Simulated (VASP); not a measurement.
# Th8Sb15 (a cell with a defect) in VASP: single point with PBEsol

Aim: the single point of Th8Sb15 (a cell with a defect) with PBEsol.

All numbers are computed with VASP 6.6.1; they aren't measurements. Logs are shortened: lines on timing, memory, paths and dates and some standing lists are left out, and cuts for length are marked.

**1. The cell of the first run**

The cell holds a defect, 23 atoms: a = 8.736 Å, b = 8.736 Å, c = 8.998 Å, α = 90.00°, β = 90.00°, γ = 90.00°.

**2. Single point, PBEsol (hop of Sb into the vacancy)**

Contents of INCAR:

```
PREC = Accurate
ENCUT = 520
EDIFF = 1E-7
ISMEAR = 0
SIGMA = 0.05
LREAL = Auto
LASPH = T
NELM = 100
ALGO = Fast
ISIF = 2
LWAVE = F
LCHARG = T
GGA = PS
LELF = T
LVHAR = T
NBANDS = 102
```

Contents of KPOINTS:

```
Automatic mesh
0
Gamma
  2 2 2
```

Contents of POSCAR:

```
Th8Sb15
1.0
    8.7358236120      0.0000000000      0.0000000000
    0.0000000000      8.7358236120      0.0000000000
    0.0000000000      0.0000000000      8.9977468112
Th Sb
8 15
Direct
    0.2538511649     -0.0008412487      0.2759892062
    0.0008412487      0.2521686675      0.7240107036
    0.2500801409      0.4991587735      0.2745219500
    0.0008412487      0.7461488795      0.7240107036
    0.7478313769     -0.0008412487      0.2759892062
    0.5008412709      0.2483976436      0.7254780710
    0.7516024008      0.4991587735      0.2745219500
    0.5008412709      0.7499199035      0.7254780710
    0.2485690069     -0.0008412487      0.6373046631
    0.0008412487      0.2468865096      0.3626953579
   -0.2399051415      0.2399051415      0.0000000000
    0.2415876389      0.2399051415      0.0000000000
    0.2518749345      0.4991587735      0.6371954135
    0.0008412487      0.7514309230      0.3626953579
    0.0008412487      0.4991587735      0.0012686509
    0.2415876389      0.7584124055      0.0000000000
    0.7531134203     -0.0008412487      0.6373046631
    0.5008412709      0.2501925516      0.3628046075
    0.5008412709     -0.0008412487     -0.0012686509
    0.7498074928      0.4991587735      0.6371954135
    0.5008412709      0.7481249955      0.3628046075
    0.5008412709      0.4991587735      0.0000000000
    0.7600949029      0.7584124055      0.0000000000
```

Potentials or basis: VASP PAW PBE potentials, release 64 (Th, Sb).

Command:

```sh
> cat potpaw_PBE.64/Th/POTCAR potpaw_PBE.64/Sb/POTCAR > POTCAR
> mpirun -np 1 vasp_std > vasp.out
```

OUTCAR:

```text
PREC = Accurate
   ENCUT = 520
   EDIFF = 1E-7
   ISMEAR = 0
   LREAL = Auto
   LASPH = T
   NELM = 100
   ISIF = 2
   GGA = PS

 ion  position               nearest neighbor table
   1  0.254  0.999  0.276-  21 3.17  18 3.17  10 3.19  14 3.19   9 3.25  16 3.26  12 3.26  19 3.30

   2  0.001  0.252  0.724-  13 3.17  20 3.17   9 3.19  17 3.19  10 3.25  12 3.26  11 3.26  15 3.30

   3  0.250  0.499  0.275-  18 3.19  21 3.19  14 3.20  10 3.20  13 3.26  15 3.28  22 3.30  12 3.35
                            16 3.35
   4  0.001  0.746  0.724-  13 3.17  20 3.17   9 3.19  17 3.19  14 3.25  23 3.26  16 3.26  15 3.30

   5  0.748  0.999  0.276-  21 3.17  18 3.17  10 3.19  14 3.19  17 3.25  23 3.26  11 3.26  19 3.30

   6  0.501  0.248  0.725-  20 3.19  13 3.19  17 3.20   9 3.20  18 3.26  19 3.28  22 3.30  11 3.35
                            12 3.35
   7  0.752  0.499  0.275-  18 3.19  21 3.19  14 3.20  10 3.20  20 3.26  15 3.28  22 3.30  11 3.35
                            23 3.35
   8  0.501  0.750  0.725-  20 3.19  13 3.19  17 3.20   9 3.20  21 3.26  19 3.28  22 3.30  16 3.35
                            23 3.35
   9  0.249  0.999  0.637-   4 3.19   2 3.19   8 3.20   6 3.20   1 3.25
  10  0.001  0.247  0.363-   5 3.19   1 3.19   7 3.20   3 3.20   2 3.25
  11  0.760  0.240  0.000-  19 3.09  15 3.09  22 3.20   5 3.26   2 3.26   6 3.35   7 3.35
  12  0.242  0.240  0.000-  15 3.09  19 3.09  22 3.20   1 3.26   2 3.26   6 3.35   3 3.35
  13  0.252  0.499  0.637-   2 3.17   4 3.17   6 3.19   8 3.19   3 3.26
  14  0.001  0.751  0.363-   5 3.19   1 3.19   7 3.20   3 3.20   4 3.25
  15  0.001  0.499  0.001-  23 3.09  12 3.09  11 3.09  16 3.09   7 3.28   3 3.28   4 3.30   2 3.30

  16  0.242  0.758  0.000-  19 3.09  15 3.09  22 3.20   1 3.26   4 3.26   8 3.35   3 3.35
  17  0.753  0.999  0.637-   4 3.19   2 3.19   8 3.20   6 3.20   5 3.25
  18  0.501  0.250  0.363-   1 3.17   5 3.17   7 3.19   3 3.19   6 3.26
  19  0.501  0.999  0.999-  11 3.09  16 3.09  23 3.09  12 3.09   8 3.28   6 3.28   1 3.30   5 3.30

  20  0.750  0.499  0.637-   2 3.17   4 3.17   6 3.19   8 3.19   7 3.26
  21  0.501  0.748  0.363-   1 3.17   5 3.17   7 3.19   3 3.19   8 3.26
  22  0.501  0.499  0.000-  11 3.20  12 3.20  16 3.20  23 3.20   6 3.30   8 3.30   7 3.30   3 3.30

  23  0.760  0.758  0.000-  15 3.09  19 3.09  22 3.20   5 3.26   4 3.26   8 3.35   7 3.35

  LATTYP: Found a simple tetragonal cell.
 ALAT       =     8.7358236120
 C/A-ratio  =     1.0299826566

  Lattice vectors:

 A1 = (   8.7358236120,   0.0000000000,   0.0000000000)
 A2 = (   0.0000000000,   8.7358236120,   0.0000000000)
 A3 = (   0.0000000000,   0.0000000000,   8.9977468112)

Analysis of symmetry for initial positions (statically):
=====================================================================
 Subroutine PRICEL returns:
 Original cell was already a primitive cell.

 Routine SETGRP: Setting up the symmetry group for a
 simple tetragonal supercell.

 Subroutine GETGRP returns: Found  8 space group operations
 (whereof  2 operations were pure point group operations)
 out of a pool of 16 trial point group operations.

The static configuration has the point symmetry C_2 .
 The point group associated with its full space group is D_2d.

Analysis of symmetry for dynamics (positions and initial velocities):
=====================================================================
 Subroutine PRICEL returns:
 Original cell was already a primitive cell.

 Routine SETGRP: Setting up the symmetry group for a
 simple tetragonal supercell.

 Subroutine GETGRP returns: Found  8 space group operations
 (whereof  2 operations were pure point group operations)
 out of a pool of 16 trial point group operations.

The dynamic configuration has the point symmetry C_2 .
 The point group associated with its full space group is D_2d.

 Subroutine INISYM returns: Found  8 space group operations
 (whereof  2 operations are pure point group operations),
 and found     1 'primitive' translations

----------------------------------------------------------------------------------------

                                     Primitive cell

  volume of cell :     686.6596

  direct lattice vectors                    reciprocal lattice vectors
     8.735823612  0.000000000  0.000000000     0.114471176  0.000000000  0.000000000
     0.000000000  8.735823612  0.000000000     0.000000000  0.114471176  0.000000000
     0.000000000  0.000000000  8.997746811     0.000000000  0.000000000  0.111138935

  length of vectors
     8.735823612  8.735823612  8.997746811     0.114471176  0.114471176  0.111138935

  position of ions in fractional coordinates (direct lattice)
     0.253851165  0.999158751  0.275989206
     0.000841249  0.252168668  0.724010704
     0.250080141  0.499158773  0.274521950
     0.000841249  0.746148879  0.724010704
     0.747831377  0.999158751  0.275989206
     0.500841271  0.248397644  0.725478071
[... 15 lines left out ...]
     0.500841271  0.499158773  0.000000000
     0.760094903  0.758412406  0.000000000

  ion indices of the primitive-cell ions
   primitive index   ion index
                 1           1
                 2           2
                 3           3
                 4           4
                 5           5
                 6           6
[... 15 lines left out ...]
                22          22
                23          23

----------------------------------------------------------------------------------------

 KPOINTS: Automatic mesh

Automatic generation of k-mesh.
 Grid dimensions read from file:
 generate k-points for:    2    2    2

 Generating k-lattice:

  Cartesian coordinates                     Fractional coordinates (reciprocal lattice)
     0.057235588  0.000000000  0.000000000     0.500000000  0.000000000  0.000000000
     0.000000000  0.057235588  0.000000000     0.000000000  0.500000000  0.000000000
     0.000000000  0.000000000  0.055569468     0.000000000  0.000000000  0.500000000

  Length of vectors
     0.057235588  0.057235588  0.055569468

  Shift w.r.t. Gamma in fractional coordinates (k-lattice)
     0.000000000  0.000000000  0.000000000

 Subroutine IBZKPT returns following result:
 ===========================================

 Found      6 irreducible k-points:

 Following reciprocal coordinates:
            Coordinates               Weight
  0.000000  0.000000  0.000000      1.000000
  0.500000  0.000000  0.000000      2.000000
  0.500000  0.500000  0.000000      1.000000
  0.000000  0.000000  0.500000      1.000000
  0.500000  0.000000  0.500000      2.000000
  0.500000  0.500000  0.500000      1.000000
   k-points           NKPTS =      6   k-points in BZ     NKDIM =      6   number of bands    NBANDS=    102
   number of dos      NEDOS =    301   number of ions     NIONS =     23
   total plane-waves  NPLWV = 343000
   dimension x,y,z NGX =    70 NGY =   70 NGZ =   70
   dimension x,y,z NGXF=   140 NGYF=  140 NGZF=  140
   ions per type =               8  15
   NGX,Y,Z   is equivalent  to a cutoff of  13.32, 13.32, 12.93 a.u.
   NGXF,Y,Z  is equivalent  to a cutoff of  26.64, 26.64, 25.87 a.u.
 SYSTEM =  unknown system
   PREC   = accura    normal or accurate (medium, high low for compatibility)
   ISTART =      0    job   : 0-new  1-cont  2-samecut
   ICHARG =      2    charge: 1-file 2-atom 10-const
   ISPIN  =      1    spin polarized calculation?
   LNONCOLLINEAR =      F non collinear calculations
   LSORBIT =      F    spin-orbit coupling
   LASPH  =      T    aspherical Exc in radial PAW
   ENCUT  =  520.0 eV  38.22 Ry    6.18 a.u.  16.24 16.24 16.73*2*pi/ulx,y,z
   NELM   =    100;   NELMIN=  2; NELMDL= -5     # of ELM steps
   EDIFF  = 0.1E-06   stopping-criterion for ELM
   LREAL  =      T    real-space projection
   EDIFFG = 0.1E-05   stopping-criterion for IOM
   NSW    =      0    number of steps for IOM
   IBRION =     -1    ionic relax: 0-MD 1-quasi-New 2-CG
   NFREE  =      0    steps in history (QN), initial steepest desc. (CG)
   ISIF   =      2    stress and relaxation
   ISYM   =      2    0-nonsym 1-usesym 2-fastsym
   POTIM  = 0.5000    time-step for ionic-motion
   TEBEG  =    0.0;   TEEND  =   0.0 temperature during run
   PSTRESS=    0.0 pullay stress
   NELECT =     171.0000    total number of electrons
   NUPDOWN=      -1.0000    fix difference up-down
   EMIN   =  10.00;   EMAX   =-10.00  energy-range for DOS
   EFERMI =   0.00;   METHOD = LEGACY
   ISMEAR =     0;   SIGMA  =   0.05  broadening in eV -4-tet -1-fermi 0-gaus
   EFERMI_NEDOS =   21; number of points for ismear=-14 and -15
   IALGO  =     68    algorithm
   IMIX   =      4    mixing-type and parameters
     AMIX     =   0.40;   BMIX     =  1.00
     AMIX_MAG =   1.60;   BMIX_MAG =  1.00
  volume/ion in A,a.u.               =      29.85       201.47
  Fermi-wavevector in a.u.,A,eV,Ry     =   1.029974  1.946369 14.433700  1.060847
  Thomas-Fermi vector in A             =   2.164049
   LORBIT       =      0    0 simple, 1 ext, 2 COOP (PROOUT), +10 PAW based schemes
   GGA     = PS    functional components
   LHFCALC =     F    Hartree Fock is set to
   AEXX    =    0.0000 exact exchange contribution
   IVDW    =     0    specifies the selected vdW correction
   LEPSILON=     F    determine dielectric tensor
   LRPA    =     F    only Hartree local field effects (RPA)
 non-spin polarized calculation
 RMM-DIIS sequential band-by-band and
 Gauss-broadening in eV      SIGMA  =   0.05
  energy-cutoff  :      520.00
  volume of cell :      686.66
 maximum number of plane-waves:     18508
 NGX is ok and might be reduce to    70
   NGX = 33   NGY = 33   NGZ = 33

 number of electron     170.9999986 magnetization

 Free energy of the ion-electron system (eV)
  ---------------------------------------------------
  ext. energy  EPLUGINS =         0.00000000
  ---------------------------------------------------
  free energy    TOTEN  =      -151.16159508 eV

  energy without entropy =     -151.14754802  energy(sigma->0) =     -151.15457155

 E-fermi :   7.1704     XC(G=0): -10.3028

 val. band max:        7.1600565463   @ k =   0.0000   0.0000   0.0000
 cond. band min:       7.1811101745   @ k =   0.5000   0.0000   0.5000
 fundamental gap:      0.0210536282
 Fermi energy:         7.1703967992

 k-point     1 :       0.0000    0.0000    0.0000
  band No.  band energies     occupation
      1     -32.4385      2.00000
      2     -32.4374      2.00000
      3     -32.4316      2.00000
      4     -32.4316      2.00000
      5     -32.3807      2.00000
      6     -32.3798      2.00000
[... 89 lines left out ...]
     96       8.9251      0.00000
     97       8.9818      0.00000

 k-point     2 :       0.5000    0.0000    0.0000
  band No.  band energies     occupation
      1     -32.4379      2.00000
      2     -32.4354      2.00000
      3     -32.4341      2.00000
      4     -32.4314      2.00000
      5     -32.3805      2.00000
      6     -32.3771      2.00000
[... 89 lines left out ...]
     96       8.7295      0.00000
     97       8.7495      0.00000

 k-point     3 :       0.5000    0.5000    0.0000
  band No.  band energies     occupation
      1     -32.4352      2.00000
      2     -32.4352      2.00000
      3     -32.4345      2.00000
      4     -32.4336      2.00000
      5     -32.3776      2.00000
      6     -32.3773      2.00000
[... 89 lines left out ...]
     96       8.9445      0.00000
     97       8.9746      0.00000

 k-point     4 :       0.0000    0.0000    0.5000
  band No.  band energies     occupation
      1     -32.4384      2.00000
      2     -32.4375      2.00000
      3     -32.4316      2.00000
      4     -32.4316      2.00000
      5     -32.3806      2.00000
      6     -32.3799      2.00000
[... 89 lines left out ...]
     96       8.9059      0.00000
     97       8.9232      0.00000

 k-point     5 :       0.5000    0.0000    0.5000
  band No.  band energies     occupation
      1     -32.4379      2.00000
      2     -32.4354      2.00000
      3     -32.4342      2.00000
      4     -32.4314      2.00000
      5     -32.3805      2.00000
      6     -32.3771      2.00000
[... 89 lines left out ...]
     96       8.6646      0.00000
     97       8.7075      0.00000

 k-point     6 :       0.5000    0.5000    0.5000
  band No.  band energies     occupation
      1     -32.4352      2.00000
      2     -32.4352      2.00000
      3     -32.4344      2.00000
      4     -32.4336      2.00000
      5     -32.3774      2.00000
      6     -32.3773      2.00000
[... 89 lines left out ...]
     96       8.9596      0.00000
     97       9.0097      0.00000
 [bands above 97 left out]

------------------------ aborting loop because EDIFF is reached ----------------------------------------

  FORCE on cell =-STRESS in cart. coord.  units (eV):
  Direction    XX          YY          ZZ          XY          YZ          ZX
  --------------------------------------------------------------------------------------
  -------------------------------------------------------------------------------------
  Total       -5.5357516     -5.5357516     -4.3001278      0.0000000     -0.0000000      0.0000000
  in kB      -12.9165253    -12.9165253    -10.0334540      0.0000000     -0.0000000      0.0000000
  external PRESSURE =     -11.9555015 kB  Pullay stress =       0.0000000 kB

 VOLUME and BASIS-vectors are now :
 -----------------------------------------------------------------------------
  energy-cutoff  :      520.00
  volume of cell :      686.66
      direct lattice vectors                 reciprocal lattice vectors
     8.735823612  0.000000000  0.000000000     0.114471176  0.000000000  0.000000000
     0.000000000  8.735823612  0.000000000     0.000000000  0.114471176  0.000000000
     0.000000000  0.000000000  8.997746811     0.000000000  0.000000000  0.111138935

 POSITION                                       TOTAL-FORCE (eV/Angst)
 -----------------------------------------------------------------------------------
      2.21760      8.72847      2.48328        -0.029498     -0.000000     -0.036491
      0.00735      2.20290      6.51446        -0.000000     -0.029498      0.036491
      2.18466      4.36056      2.47008        -0.007503      0.000000     -0.044825
      0.00735      6.51822      6.51446        -0.000000      0.029498      0.036491
      6.53292      8.72847      2.48328         0.029498      0.000000     -0.036491
      4.37526      2.16996      6.52767         0.000000     -0.007503      0.044825
[... 15 lines left out ...]
      4.37526      4.36056      0.00000        -0.000000      0.000000      0.000000
      6.64006      6.62536      0.00000        -0.010445     -0.010445      0.000000
 -----------------------------------------------------------------------------------
    total drift:                                0.000663     -0.001566      0.001023

  FREE ENERGIE OF THE ION-ELECTRON SYSTEM (eV)
  ---------------------------------------------------
  free  energy   TOTEN  =      -151.1615950782 eV

  energy  without entropy=     -151.1475480197  energy(sigma->0) =     -151.15457155
```

It took 63 min on 1 thread of Intel Xeon Platinum 8559C (Emerald Rapids), shared host; peak memory 0.9 GiB.

What came out:

| Item | Value |
| --- | --- |
| Free energy | -151.1616 eV |
| Pressure | -1.2 GPa |
| Largest force | 0.047 eV/Å |
| Band gap on the k mesh | none (metal or under the smearing width) |

Forces in eV/Å, atoms in the order of the input:
```
Th  -0.029  0.000 -0.036
Th   0.000 -0.029  0.036
Th  -0.008  0.000 -0.045
Th   0.000  0.029  0.036
Th   0.029  0.000 -0.036
Th   0.000 -0.008  0.045
Th   0.008  0.000 -0.045
Th   0.000  0.008  0.045
Sb   0.015  0.000 -0.004
Sb   0.000  0.015  0.004
Sb  -0.010  0.010  0.000
Sb   0.010  0.010  0.000
Sb   0.009  0.000 -0.023
Sb   0.000 -0.015  0.004
Sb   0.000  0.000  0.025
Sb   0.010 -0.010  0.000
Sb  -0.015  0.000 -0.004
Sb   0.000  0.009  0.023
Sb   0.000  0.000 -0.025
Sb  -0.009  0.000 -0.023
Sb   0.000 -0.009  0.023
Sb   0.000  0.000  0.000
Sb  -0.010 -0.010  0.000
```

Caveat: the PAW data sets were made with another functional, which shifts forces and pressure a little; spin-orbit coupling is left out, which moves the levels of the heavy elements.
